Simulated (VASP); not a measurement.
# Settings for CS: self-consistent run

CS, molecule in box, 2 atoms in the cell. LDA; PAW potentials C, S (LDA set). VASP 6.6.1.

Wanted: levels at the zone centre within 0.01 eV.

Caution: the series after EDIFF ran at its loose choice, so their scatter is partly unfinished convergence.

Levels at the zone centre: counted from the valence top at that point.

POSCAR:
```
CS
1.0
    9.0000000000      0.0000000000      0.0000000000
    0.0000000000      9.0000000000      0.0000000000
    0.0000000000      0.0000000000     11.0000000000
C S
1 1
Direct
    0.5014444400      0.5023333300      0.4333208600
    0.5014444400      0.5023333300      0.5728609500
```

The series start from Plane-wave cutoff (eV): 520; Precision mode (PREC): Accurate; Electronic threshold (eV): 1e-6; Projection operators (LREAL): Auto, ROPT -0.00025; Electronic algorithm: ALGO=Normal. Each series keeps the choices made before it, and each single choice may use up half of a tolerance.

## Plane-wave cutoff (eV)

| Plane-wave cutoff (eV) | Levels at the zone centre, largest deviation (eV) | SCF iterations |
|---|---|---|
| 400 | 0.004 | 25 |
| 460 | 0.001 | 25 |
| 520 | 0.001 | 25 |
| 600 | 0.000 | 25 |
| 720 (reference) | 0.000 | 25 |

Chosen: 400, the loosest value from which every tighter one stays within half of the tolerance.

## Precision mode (PREC)

| Precision mode (PREC) | Levels at the zone centre, largest deviation (eV) | SCF iterations | Time (s) |
|---|---|---|---|
| SingleN | 0.000 | 25 | 5.3 |
| Normal | 0.000 | 25 | 8.8 |
| Accurate (reference) | 0.000 | 25 | 21 |

Chosen: SingleN.

## Electronic threshold (eV)

| Electronic threshold (eV) | Levels at the zone centre, largest deviation (eV) | SCF iterations | Time (s) |
|---|---|---|---|
| 0.001 | 0.000 | 19 | 3.9 |
| 0.0001 | 0.000 | 21 | 4.5 |
| 1e-5 | 0.000 | 23 | 5.0 |
| 1e-6 | 0.000 | 25 | 5.3 |
| 1e-7 | 0.000 | 29 | 5.9 |
| 1e-8 (reference) | 0.000 | 30 | 6.5 |

Chosen: 0.001.

## Projection operators (LREAL)

| Projection operators (LREAL) | Levels at the zone centre, largest deviation (eV) | SCF iterations | Time (s) |
|---|---|---|---|
| Auto, ROPT -0.005 | 0.000 | 19 | 4.0 |
| Auto, ROPT -0.002 | 0.001 | 19 | 4.1 |
| Auto, ROPT -0.001 | 0.000 | 19 | 4.2 |
| Auto, ROPT -0.0005 | 0.000 | 19 | 4.1 |
| Auto, ROPT -0.00025 | 0.000 | 19 | 3.9 |
| Auto, ROPT -0.0001 | 0.000 | 19 | 4.0 |
| False (reference) | 0.000 | 19 | 3.8 |

Chosen: Auto, ROPT -0.005.

The looser choice saves no time here (4.0 s against 3.8 s for False).

## Electronic algorithm

| Electronic algorithm | Levels at the zone centre, largest deviation (eV) | SCF iterations | Time (s) |
|---|---|---|---|
| ALGO=Normal | 0.000 | 19 | 4.0 |
| ALGO=Fast | 0.009 | 14 | 3.2 |
| ALGO=VeryFast | 0.005 | 17 | 3.7 |
| ALGO=All ISEARCH=1 | 0.001 | 15 | 3.2 |
| ALGO=All ISEARCH=0 | 0.001 | 15 | 3.2 |
| ALGO=Damped TIME=0.4 | 0.005 | 19 | 3.6 |
| ALGO=Damped TIME=0.1 | 0.003 | 29 | 5.1 |

Chosen: ALGO=Normal; no other choice that stays within half of the tolerance saves 30 % of the time.

All of these runs have EDIFF = 0.001, as chosen above, so part of the differences may be unfinished self-consistency or another electronic state.

## All choices together

| Input | Levels at the zone centre, largest deviation (eV) | Time (s) |
|---|---|---|
| the program's defaults (naive) | 0.003 | 6.7 |
| chosen settings | 0.004 | 4.0 |
| reference settings throughout | 0.000 | 56 |

The tolerance is met.

The naive input against the chosen one: ISMEAR left to the program instead of 0; SIGMA left to the program instead of 0.03; PREC left to the program instead of SingleN; LASPH left to the program instead of yes; LREAL left to the program instead of Auto; ALGO left to the program instead of Normal; EDIFF left to the program instead of 0.001; NELM left to the program instead of 120; GGA_COMPAT left to the program instead of no.

Values of the reference run: Levels at the zone centre: -1.668, 0, 3.814 eV from the valence top at Gamma.

## The input

INCAR:
```
SYSTEM = CS
ALGO     = Normal         ! electronic algorithm
EDIFF    = 0.001          ! SCF threshold, eV
EFERMI   = MIDGAP       
ENCUT    = 400            ! plane-wave cutoff, eV
GGA      = CA             ! functional
GGA_COMPAT= .FALSE.      
ISIF     = 0              ! what is computed and relaxed
ISMEAR   = 0              ! smearing method
LASPH    = .TRUE.         ! aspherical terms in the spheres
LCHARG   = .FALSE.        ! write CHGCAR
LREAL    = Auto         
LWAVE    = .FALSE.        ! write WAVECAR
NELM     = 120            ! most SCF steps
NELMDL   = -8           
PREC     = SingleN        ! precision mode
ROPT     = -0.005 -0.005
SIGMA    = 0.03           ! smearing width, eV
```

KPOINTS:
```
k-points
0
Gamma
  1 1 1
```

Commands:
```
cat potpaw_LDA.64/C/POTCAR potpaw_LDA.64/S/POTCAR > POTCAR
mpirun -np 1 vasp_gam > vasp.out
```

The naive input happens to agree within the tolerance here, in 6.7 s.

The chosen input took VASP 6.6.1 4.0 s on 1 core (Intel Xeon Platinum 8259CL @ 2.50GHz (Skylake/Cascade Lake)), a shared host.

## An input that fails: too few bands

VASP's message: The number of bands is not sufficient to hold all electrons. I am sorry, but this calculation does not make sense. If you want to calculate only selected states, you need to set either EFERMI or EREF. EREF specifies around which energy states are supposed to be calculated. I found NBANDS = 4, NELECT = ….

Changes against the starting input:
```
- NELM = 120
+ NELM = 91
+ NBANDS = 4
```
